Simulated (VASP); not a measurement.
A cell of Li2Se (antifluorite) near equilibrium:

```
CELL_PARAMETERS angstrom
      0.00000     2.97898     2.97898
      2.97898     0.00000     2.97898
      2.97898     2.97898     0.00000
ATOMIC_POSITIONS crystal
  Li 0.25000 0.25000 0.25000
  Li 0.75000 0.75000 0.75000
  Se 0.00000 0.00000 0.00000
```

The numbers are results of PBEsol GGA, VASP's PBE PAW potentials (set 64) (plane waves; VASP), not measurements.

```
run               ΔE (meV/atom)    σxx    σyy    σzz  largest shear component, with its sign (GPa)  largest force (eV/Å)  gap (eV)
----------------  -------------  -----  -----  -----  --------------------------------------------  --------------------  --------
as it is                    0.0  -0.22  -0.22  -0.22                                          0.00                 0.000      2.81
after one change           15.2  -2.80  -2.80  -2.80                                          0.00                 0.000      2.88
```
Stress is in GPa, positive when the cell is compressed; gaps are those on the k-mesh, and 0.00 means metallic.

Question: Name the change that produced these shifts.
A) isotropic strain of +3.0 %
B) uniaxial strain of -0.5 % along z
C) uniaxial strain of +1.5 % along x
D) shear strain γ_xy = +2.0 %

Answer: A, isotropic strain of +3.0 %

The compound is Li2Se in the antifluorite structure.
